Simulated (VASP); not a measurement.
# Molecules on rock-salt MgO(001), part 3 of 3

Do small molecules bind whole or split on this face, and how strongly? Model: rock-salt MgO(001), 2 x 2, four layers.

VASP 6.6.1, plane waves and PAW; the level of theory is named at each step.

So far: The structure; Relax the state, PBE; Potential of the state, PBE; Free molecule: H2O, PBE.

### 7. Other level, r2SCAN+rVV10

The geometry is held, and the energy is taken at another level.

Level: r2SCAN with rVV10; plane waves and PAW (Mg, O, H).

System, named by how it was started: H2O on rock-salt MgO(001), 2 x 2, four layers. The cell holds 35 atoms: 16 Mg, 17 O and 2 H. Cell: a = 5.996 Å, b = 5.996 Å, c = 23.256 Å, α = 90.0°, β = 90.0°, γ = 90.0°. It derives from MgO. Vacuum lies along c.

INCAR reads:

```
SYSTEM = Mg16H2O17
PREC = Normal
ENCUT = 400
EDIFF = 1E-05
NELM = 120
ISMEAR = 0
SIGMA = 0.05
LREAL = Auto
ALGO = Normal
METAGGA = R2SCAN
LUSE_VDW = .TRUE.
IVDW_NL = 2
BPARAM = 11.95
CPARAM = 0.0093
LASPH = .TRUE.
NBANDS = 92
LORBIT = 11
LWAVE = .FALSE.
LCHARG = .FALSE.
NCORE = 4
IDIPOL = 3
LDIPOL = .TRUE.
DIPOL = 0.5 0.5 0.456
ISYM = 0
```

POSCAR reads:

```
Mg16H2O17
1.0
    5.9962655040      0.0000000000      0.0000000000
    0.0000000000      5.9962655040      0.0000000000
    0.0000000000      0.0000000000     23.2556316140
Mg O H
16 17 2
Selective dynamics
Direct
    0.0000000000      0.0000000000      0.3010023600  F F F
    0.0014110918      0.0021103157      0.4825392438  T T T
    0.0000000000      0.5000000000      0.3010023600  F F F
    0.0010182242      0.5008747010      0.4823962606  T T T
    0.5000000000      0.0000000000      0.3010023600  F F F
    0.5001652703      0.0021854567      0.4826612783  T T T
    0.5000000000      0.5000000000      0.3010023600  F F F
    0.5006650514      0.5011009014      0.4822183902  T T T
    0.2500000000      0.2500000000      0.3921630750  F F F
    0.2548861853      0.2611628313      0.5751941385  T T T
    0.2500000000      0.7500000000      0.3921630750  F F F
    0.2519374160      0.7497238589      0.5706396081  T T T
    0.7500000000      0.2500000000      0.3921630750  F F F
    0.7502539666      0.2540797756      0.5710381168  T T T
    0.7500000000      0.7500000000      0.3921630750  F F F
    0.7500342879      0.7501079762      0.5711962888  T T T
    0.2500000000      0.2500000000      0.3010023600  F F F
    0.2505105559      0.2508038199      0.4828804683  T T T
    0.2500000000      0.7500000000      0.3010023600  F F F
    0.2503878099      0.7522670754      0.4820434288  T T T
    0.7500000000      0.2500000000      0.3010023600  F F F
    0.7510497023      0.2502817593      0.4821261571  T T T
    0.7500000000      0.7500000000      0.3010023600  F F F
    0.7508903191      0.7521623252      0.4818054974  T T T
    0.0000000000      0.0000000000      0.3921630750  F F F
    0.9971773595      0.9979455002      0.5760315638  T T T
    0.0000000000      0.5000000000      0.3921630750  F F F
    0.9992258604      0.5038619173      0.5724845404  T T T
    0.5000000000      0.0000000000      0.3921630750  F F F
    0.5028143285      0.0002479698      0.5741237428  T T T
    0.5000000000      0.5000000000      0.3921630750  F F F
    0.5032862550      0.5043022473      0.5731090114  T T T
    0.2029748277      0.1823016976      0.6666619504  T T T
    0.0993458396      0.0762381887      0.6463699802  T T T
    0.3375003059      0.0955210775      0.6742709524  T T T
```

KPOINTS reads:

```
Automatic mesh
0
Monkhorst-Pack
2 2 1
0 0 0
```

PAW data sets: Mg, O and H (PBE family, release 64).

Launch:

```
$ mpirun -np 4 vasp_std
```

The log of the run:

```text
[banner, memory and clock lines left out]
running    4 mpi-ranks, on    1 nodes
[...]
|                                                                             |
|               ----> ADVICE to this user running VASP <----                  |
|                                                                             |
|     You have switched on vdW-DFT.                                           |
|     This routine was written and supplied by Jiri Klimes. We recommend      |
|     that you carefully read and cite the following publications:            |
|       J. Klimes, D.R. Bowler, A. Michelides                                 |
|          J. Phys.: Cond Matt. 22 022201 (2010)                              |
|       J. Klimes, D.R. Bowler, A. Michelides                                 |
|          Phys. Rev. B. 83, 195131 (2011)                                    |
|     and references therein.                                                 |
|                                                                             |

[...]
DAV:  22    -0.264251877179E+03   -0.18157E-04   -0.59851E-05   376   0.344E-02    0.507E-03
Total rVV10 correction in eV:      5.4256263   188.4612880
DAV:  23    -0.264252011123E+03   -0.13394E-03   -0.16200E-05   272   0.181E-02    0.350E-03
Total rVV10 correction in eV:      5.4256243   188.4612121
DAV:  24    -0.264251992906E+03    0.18217E-04   -0.88603E-06   256   0.139E-02    0.627E-03
Total rVV10 correction in eV:      5.4256307   188.4611886
DAV:  25    -0.264252066349E+03   -0.73443E-04   -0.31609E-06   264   0.990E-03    0.444E-03
Total rVV10 correction in eV:      5.4256430   188.4611816
DAV:  26    -0.264252086559E+03   -0.20210E-04   -0.54464E-06   256   0.108E-02    0.987E-04
Total rVV10 correction in eV:      5.4256493   188.4611817
DAV:  27    -0.264252068392E+03    0.18167E-04   -0.19793E-06   264   0.753E-03    0.639E-04
Total rVV10 correction in eV:      5.4256436   188.4611865
DAV:  28    -0.264252098560E+03   -0.30168E-04   -0.75444E-07   256   0.483E-03    0.758E-04
Total rVV10 correction in eV:      5.4256354   188.4611908
DAV:  29    -0.264252098726E+03   -0.16531E-06   -0.52418E-07   264   0.369E-03
Total rVV10 correction in eV:      5.4256263   188.4611978
Total rVV10 correction in eV:      5.4256296   188.4611938
   1 F= -.26425210E+03 E0= -.26425210E+03  d E =-.697125E-15
```

Run time: 4.6 min. Hardware: 4 MPI ranks of AMD EPYC 7R43, shared host; peak memory 1.1 GiB.

From OUTCAR (step 7):

```text
  Total      -35.1300152    -34.8973672    -15.8615810      0.0164871     -0.6678825     -0.3883986
  in kB      -67.3130193    -66.8672400    -30.3925548      0.0315911     -1.2797373     -0.7442149
  external PRESSURE =     -54.8576047 kB  Pullay stress =       0.0000000 kB

 POSITION                                       TOTAL-FORCE (eV/Angst)
 -----------------------------------------------------------------------------------
      0.00000      0.00000      7.00000         0.001701      0.002370      0.608223
      0.00846      0.01265     11.22175        -0.010793     -0.013657      0.028503
      0.00000      2.99813      7.00000         0.001597      0.000814      0.597747
      0.00611      3.00338     11.21843        -0.007977     -0.006730      0.035197
      2.99813      0.00000      7.00000         0.000304      0.002441      0.608196
      2.99912      0.01310     11.22459        -0.000990     -0.012850      0.027054
      2.99813      2.99813      7.00000         0.000534      0.000919      0.592243
      3.00212      3.00473     11.21429        -0.004891     -0.007448      0.034310
      1.49907      1.49907      9.12000         0.002563     -0.012609     -0.055079
      1.52837      1.56600     13.37650         0.001609     -0.017431      0.065032
      1.49907      4.49720      9.12000         0.000905      0.046459     -0.093905
      1.51068      4.49554     13.27058        -0.010150     -0.010103     -0.012129
      4.49720      1.49907      9.12000         0.015214     -0.020919     -0.093765
      4.49872      1.52353     13.27985        -0.003819     -0.010868     -0.010709
[...]
-----------------------------------------------------------------------------------
    total drift:                               -0.029459     -0.043607      0.044085

  FREE ENERGIE OF THE ION-ELECTRON SYSTEM (eV)
  ---------------------------------------------------
  free  energy   TOTEN  =      -264.2520987255 eV

  energy  without entropy=     -264.2520987255  energy(sigma->0) =     -264.25209873

[... 2 parts as in an earlier step ...]

[... 1 further part left out ...]
[key lines of the parts left out:]
E-fermi :  -2.2531
```

Numbers from this step:

```
energy(sigma→0) of the program : -264.2521 eV
```

### 8. The energy by hand

For “H2O, whole”, from the relaxed energies at PBE+D3(BJ): [-208.768 − (-193.871) − (1) × (-14.245)] = -0.65 eV.

### 9. The table

The other members went through these steps as far as the tables show, with one cutoff; 30 runs are not shown, of which 1 ended short or failed. The session took 11 core hours (wall time by ranks) on a shared machine.

Adsorption energy against the free molecule; static energies, no zero-point or thermal terms; gaps and levels are left out, since the shifted mesh misses the zone centre.

```csv
state,from state,gas taken up (+) or given off (-),"energy, PBE+D3(BJ) (eV)","energy, r2SCAN+rVV10 (eV)"
clean,,,,
"H2O, whole",clean,+1 H2O,-0.65,-0.71
"H2O, split",clean,+1 H2O,-0.67,-0.72
"HF, whole",clean,+1 HF,-1.04,-1.16
"HF, split",clean,+1 HF,-1.05,-1.17
"HCl, whole",clean,+1 HCl,-1.10,-1.16
"HCl, split",clean,+1 HCl,-1.11,-1.16
"H2S, whole",clean,+1 H2S,-0.37,-0.34
"H2S, split",clean,+1 H2S,-0.53,-0.50
```

A blank entry does not apply, was not run or did not finish.

```csv
state,nearest pair between the added atoms and the rest,its distance (Å)
clean,,
"H2O, whole",H-O,1.81
"H2O, split",H-O,1.67
"HF, whole",H-O,1.09
"HF, split",H-O,1.09
"HCl, whole",H-O,1.05
"HCl, split",H-O,1.05
"H2S, whole",S-Mg,2.87
"H2S, split",H-O,1.08
```

### 10. What came out

| Item | Value |
| --- | --- |
| H2O, whole | binding -0.65 eV |
| H2O, split | binding -0.67 eV |
| HF, whole | binding -1.04 eV |
| HF, split | binding -1.05 eV |
| HCl, whole | binding -1.10 eV |
| HCl, split | binding -1.11 eV |
| H2S, whole | binding -0.37 eV |
| H2S, split | binding -0.53 eV |

In words: At PBE+D3(BJ), taking the lower tabled end of each molecule, HCl binds most strongly (-1.11 eV) and, of those with both ends, H2S least (-0.53 eV). The split start ends lower for H2S. For H2O, HF and HCl both starts end within 0.05 eV of each other. The names give the start; a molecule may split or join in the relaxation. HF and HCl started whole and ended with a hydrogen bound to the surface. H2O started split and ended with no hydrogen bound to the surface. r2SCAN+rVV10 on the same geometries moves the energies by -0.12 to 0.04 eV. Energies that differ by a few hundredths of an eV are ties at this force threshold. One start was relaxed for each state, in a small cell at high coverage; entropy of the gases, which favours steps that give off gas, is left out.

[Lines on the potential files, build, host, timing and source positions are cut from VASP's logs without a mark.]

[Logs are printed without paths, hosts, clocks, repeated set-up lines and the standing remarks that a program may print on its own settings, such as how far it seeks lower states.]

[Hosts, paths, dates, database ids (printed as entryN), source tags and the programs' standing remarks are cut or masked in the printed files.]

[In band tables of VASP the shares of atoms and orbitals are scaled to a sum of 1 inside the atoms' spheres.]
